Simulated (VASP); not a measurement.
These are PBEsol GGA, VASP's PBE PAW potentials (set 64) (plane waves; VASP 6.6.1) values and carry that method's errors.

VASP input:

### POSCAR
```
Cr2Co
5.7764840
  0.0000000000   0.7071067798   0.7071067798
  0.7071067798   0.0000000000   0.7071067798
  0.7071067798   0.7071067798   0.0000000000
Co Cr
2 4
Cart
  0.0000000000   0.0000000000   0.0000000000
  0.3535533899   0.3535533899   0.3535533899
  0.8838834748   0.8838834748   0.8838834748
  0.8838834748   0.5303300849   0.5303300849
  0.5303300849   0.5303300849   0.8838834748
  0.5303300849   0.8838834748   0.5303300849
```

File KPOINTS:
```
K-points
0
G
  4 4 4
```

INCAR:
```
# general
SYSTEM   =  Cr2Co
PREC     =  Accurate
ENCUT    =  300
LREAL    =  .False.
LASPH    =  .True.

# electronic loop
EDIFF    =  1E-6
NELM     =  100
ALGO     =  Normal
LMAXMIX  =  4

# smearing
ISMEAR   =  -1
SIGMA    =  0.05

# functional
GGA      =  PS

# spin
ISPIN    =  2
MAGMOM   =  3.0 3.0 3.0 3.0 3.0 3.0

# ions
ISIF     =  2

# output
LWAVE    =  .False.
LCHARG   =  .False.
LORBIT   =  11
```

POTCAR, in this order: Co Cr_pv (PBE.64 set). Program: vasp_std.

Output of the run:

File OUTCAR:
```
 ion  position               nearest neighbor table
   1  0.000  0.000  0.000-
   2  0.250  0.250  0.250-
   3  0.625  0.625  0.625-   4 2.89   5 2.89   6 2.89   5 2.89   6 2.89   4 2.89
   4  0.125  0.625  0.625-   3 2.89   5 2.89   6 2.89   3 2.89   5 2.89   6 2.89
   5  0.625  0.625  0.125-   3 2.89   3 2.89   4 2.89   6 2.89   6 2.89   4 2.89
   6  0.625  0.125  0.625-   3 2.89   5 2.89   3 2.89   4 2.89   5 2.89   4 2.89
  LATTYP: Found a face centered cubic cell.
 ALAT       =     8.1691820000
 Subroutine PRICEL returns:
 Original cell was already a primitive cell.
 Subroutine GETGRP returns: Found 48 space group operations
The static configuration has the point symmetry T_d .
 The point group associated with its full space group is O_h .
The dynamic configuration has the point symmetry T_d .
The overall configuration has the point symmetry T_d .
 Subroutine INISYM returns: Found 48 space group operations
 Subroutine IBZKPT returns following result:
 Found      8 irreducible k-points:

 Following reciprocal coordinates:
            Coordinates               Weight
  0.000000  0.000000  0.000000      1.000000
  0.250000  0.000000  0.000000      8.000000
  0.500000  0.000000  0.000000      4.000000
  0.250000  0.250000  0.000000      6.000000
  0.500000  0.250000  0.000000     24.000000
 -0.250000  0.250000  0.000000     12.000000
  0.500000  0.500000  0.000000      3.000000
 -0.250000  0.500000  0.250000      6.000000
   k-points           NKPTS =      8   k-points in BZ     NKDIM =      8   number of bands    NBANDS=     48
   number of dos      NEDOS =    301   number of ions     NIONS =      6
   total plane-waves  NPLWV =  46656
   dimension x,y,z NGX =    36 NGY =   36 NGZ =   36
   dimension x,y,z NGXF=    72 NGYF=   72 NGZF=   72
   ions per type =               2   4
   PREC   = accura    normal or accurate (medium, high low for compatibility)
   ISTART =      0    job   : 0-new  1-cont  2-samecut
   ICHARG =      2    charge: 1-file 2-atom 10-const
   ISPIN  =      2    spin polarized calculation?
   LNONCOLLINEAR =      F non collinear calculations
   LSORBIT =      F    spin-orbit coupling
   INIWAV =      1    electr: 0-lowe 1-rand  2-diag
   ENCUT  =  300.0 eV  22.05 Ry    4.70 a.u.   8.16  8.16  8.16*2*pi/ulx,y,z
   NELM   =    100;   NELMIN=  2; NELMDL= -5     # of ELM steps
   EDIFF  = 0.1E-05   stopping-criterion for ELM
   LREAL  =      F    real-space projection
   NLSPLINE    = F    spline interpolate recip. space projectors
   LMAXMIX     =    4 max onsite mixed and CHGCAR
   VOSKOWN=      0    Vosko Wilk Nusair interpolation
   EDIFFG = 0.1E-04   stopping-criterion for IOM
   NSW    =      0    number of steps for IOM
   NBLOCK =      1;   KBLOCK =      1    inner block; outer block
   IBRION =     -1    ionic relax: 0-MD 1-quasi-New 2-CG
   NFREE  =      0    steps in history (QN), initial steepest desc. (CG)
   ISIF   =      2    stress and relaxation
   ISYM   =      2    0-nonsym 1-usesym 2-fastsym
   TEIN   =    0.0    initial temperature
   TEBEG  =    0.0;   TEEND  =   0.0 temperature during run
   SMASS  =  -3.00    Nose mass-parameter (am)
   PSTRESS=    0.0 pullay stress
   NELECT =      66.0000    total number of electrons
   EFERMI =   0.00;   METHOD = LEGACY
   ISMEAR =    -1;   SIGMA  =   0.05  broadening in eV -4-tet -1-fermi 0-gaus
   IALGO  =     38    algorithm
   LDIAG  =      T    sub-space diagonalisation (order eigenvalues)
   IMIX   =      4    mixing-type and parameters
     AMIX     =   0.40;   BMIX     =  1.00
     AMIX_MAG =   1.60;   BMIX_MAG =  1.00
     AMIN     =   0.10
   GGA     = PS    functional components
   VOSKOWN =     0    Vosko Wilk Nusair interpolation
   LHFCALC =     F    Hartree Fock is set to
   LHFONE  =     F    Hartree Fock one center treatment
   AEXX    =    0.0000 exact exchange contribution
...
```

**OSZICAR**
```
       N       E                     dE             d eps       ncg     rms          rms(c)
DAV:   1     0.518241149995E+03    0.51824E+03   -0.26884E+04  1840   0.101E+03
DAV:   2    -0.105857489629E+02   -0.52883E+03   -0.50781E+03  1576   0.354E+02
DAV:   3    -0.469489646918E+02   -0.36363E+02   -0.32697E+02  2000   0.992E+01
DAV:   4    -0.486303655040E+02   -0.16814E+01   -0.16075E+01  1832   0.195E+01
DAV:   5    -0.486922906884E+02   -0.61925E-01   -0.61694E-01  2304   0.350E+00    0.254E+01
DAV:   6    -0.754081623612E+02   -0.26716E+02   -0.14974E+02  1712   0.131E+02    0.682E+01
DAV:   7    -0.432631482078E+02    0.32145E+02   -0.64026E+01  1704   0.499E+01    0.235E+01
DAV:   8    -0.422058228525E+02    0.10573E+01   -0.97820E+00  1864   0.211E+01    0.113E+01
DAV:   9    -0.429912506376E+02   -0.78543E+00   -0.27157E+00  2104   0.137E+01    0.193E+01
DAV:  10    -0.422867538856E+02    0.70450E+00   -0.14194E+00  1944   0.947E+00    0.375E+00
DAV:  11    -0.423700837289E+02   -0.83330E-01   -0.37033E-01  1864   0.408E+00    0.301E+00
DAV:  12    -0.423695545443E+02    0.52918E-03   -0.31466E-02  1912   0.120E+00    0.212E+00
DAV:  13    -0.423612945000E+02    0.82600E-02   -0.81701E-03  2208   0.826E-01    0.362E-01
DAV:  14    -0.423616650851E+02   -0.37059E-03   -0.24041E-03  1856   0.278E-01    0.158E-01
DAV:  15    -0.423617427432E+02   -0.77658E-04   -0.22472E-04  2344   0.894E-02    0.107E-01
DAV:  16    -0.423618192802E+02   -0.76537E-04   -0.15128E-04  2096   0.782E-02    0.191E-01
DAV:  17    -0.423617713772E+02    0.47903E-04   -0.70067E-05  1992   0.658E-02    0.801E-02
DAV:  18    -0.423617545755E+02    0.16802E-04   -0.67465E-05  2008   0.661E-02    0.193E-02
DAV:  19    -0.423617583728E+02   -0.37973E-05   -0.14297E-05  1648   0.246E-02    0.117E-02
DAV:  20    -0.423617614090E+02   -0.30362E-05   -0.95115E-07   840   0.574E-03    0.886E-03
DAV:  21    -0.423617614051E+02    0.38563E-08   -0.45660E-07   768   0.573E-03
   1 F= -.42361761E+02 E0= -.42282408E+02  d E =-.158707E+00  mag=    20.0673
```

File OUTCAR:
```
------------------------ aborting loop because EDIFF is reached ----------------------------------------
  FORCE on cell =-STRESS in cart. coord.  units (eV):
  Direction    XX          YY          ZZ          XY          YZ          ZX
  --------------------------------------------------------------------------------------
  Total      -14.2970174    -14.2970174    -14.2970174      0.0000000      0.0000000      0.0000000
  in kB     -168.0661704   -168.0661704   -168.0661704      0.0000000      0.0000000      0.0000000
  external PRESSURE =    -168.0661704 kB  Pullay stress =       0.0000000 kB
  volume of cell :      136.29
      direct lattice vectors                 reciprocal lattice vectors
     0.000000000  4.084591000  4.084591000    -0.122411277  0.122411277  0.122411277
     4.084591000  0.000000000  4.084591000     0.122411277 -0.122411277  0.122411277
     4.084591000  4.084591000  0.000000000     0.122411277  0.122411277 -0.122411277
 POSITION                                       TOTAL-FORCE (eV/Angst)
 -----------------------------------------------------------------------------------
      0.00000      0.00000      0.00000         0.000000      0.000000      0.000000
      2.04230      2.04230      2.04230        -0.000000     -0.000000     -0.000000
      5.10574      5.10574      5.10574         0.000000     -0.000000     -0.000000
      5.10574      3.06344      3.06344         0.000000     -0.000000     -0.000000
      3.06344      3.06344      5.10574         0.000000     -0.000000     -0.000000
      3.06344      5.10574      3.06344         0.000000     -0.000000     -0.000000
 -----------------------------------------------------------------------------------
    total drift:                                0.000000      0.000000      0.000000
  FREE ENERGIE OF THE ION-ELECTRON SYSTEM (eV)
  ---------------------------------------------------
  free  energy   TOTEN  =       -42.3617614051 eV

  energy  without entropy=      -42.2030547620  energy(sigma->0) =      -42.28240808

 total charge

# of ion       s       p       d       tot
------------------------------------------
    1        0.300   0.134   7.123   7.557
    2        0.300   0.134   7.123   7.557
    3        0.289   6.130   4.006  10.425
    4        0.289   6.130   4.006  10.425
    5        0.289   6.130   4.006  10.425
    6        0.289   6.130   4.006  10.425
--------------------------------------------------
tot          1.756  24.787  30.271  56.814

 magnetization (x)

# of ion       s       p       d       tot
------------------------------------------
    1       -0.036   0.007   2.118   2.089
    2       -0.036   0.007   2.118   2.089
    3        0.032   0.048   3.491   3.570
    4        0.032   0.048   3.491   3.570
    5        0.032   0.048   3.491   3.570
    6        0.032   0.048   3.491   3.570
--------------------------------------------------
tot          0.054   0.206  18.199  18.459
```
(Selected blocks of OUTCAR.)

OUTCAR:
```
 val. band max:        3.6529876752   @ k =   0.2500   0.2500   0.0000

 cond. band min:       3.6645860414   @ k =   0.5000   0.0000   0.0000


 Fermi energy:         3.6604386988

 spin component 1

 k-point     1 :       0.0000    0.0000    0.0000
  band No.  band energies     occupation
      1     -40.2397      1.00000
      2     -40.1071      1.00000
      3     -40.1071      1.00000
      4     -40.1071      1.00000
      5     -40.0562      1.00000
      6     -40.0562      1.00000
      7     -39.9940      1.00000
      8     -39.9940      1.00000
      9     -39.9940      1.00000
     10     -39.9838      1.00000
     11     -39.9838      1.00000
     12     -39.9838      1.00000
     13      -2.3632      1.00000
     14       0.3626      1.00000
     15       0.9316      1.00000
     16       0.9316      1.00000
     17       0.9316      1.00000
     18       1.4687      1.00000
     19       1.4687      1.00000
     20       1.5482      1.00000
     21       1.5482      1.00000
     22       1.5482      1.00000
     23       1.6477      1.00000
     24       1.6477      1.00000
     25       1.6477      1.00000
     26       1.6577      1.00000
     27       1.6577      1.00000
     28       2.0031      1.00000
     29       2.0031      1.00000
     30       2.0115      1.00000
     31       2.0115      1.00000
     32       2.0115      1.00000
     33       3.3159      0.99898
     34       3.3159      0.99898
     35       3.3159      0.99898
     36       3.4423      0.98742
     37       3.4423      0.98742
     38       3.4423      0.98742
     39       3.4532      0.98440
     40       3.4532      0.98440
     41       3.6792      0.40714
     42       4.1567      0.00005
     43       4.1567      0.00005
     44       4.1567      0.00005
     45       4.9843      0.00000
     46       4.9843      0.00000
     47       4.9843      0.00000
     48       6.8180      0.00000

...
```

At this cut-off the stress carries a Pulay error, which pulls relaxed volumes low. The moments were started parallel, and other spin orders were not tried in this run.

The structure comes from an entry of the Crystallography Open Database that lists only Co and Cr, but the entry's sites and lattice constant are those of the spinel CoCr2O4 with the oxygen left out. The cell is thus a hypothetical, strongly stretched metal, and its large moments and negative pressure don't describe a real Co–Cr alloy or the oxide. The cell was not relaxed: the entry's lattice was scaled by 0.98 before the run, which makes the volume 5.9 % smaller than the entry's. The k-mesh is coarse (spacing up to 0.33 per Å, 2π included), so the numbers may not be converged in it.
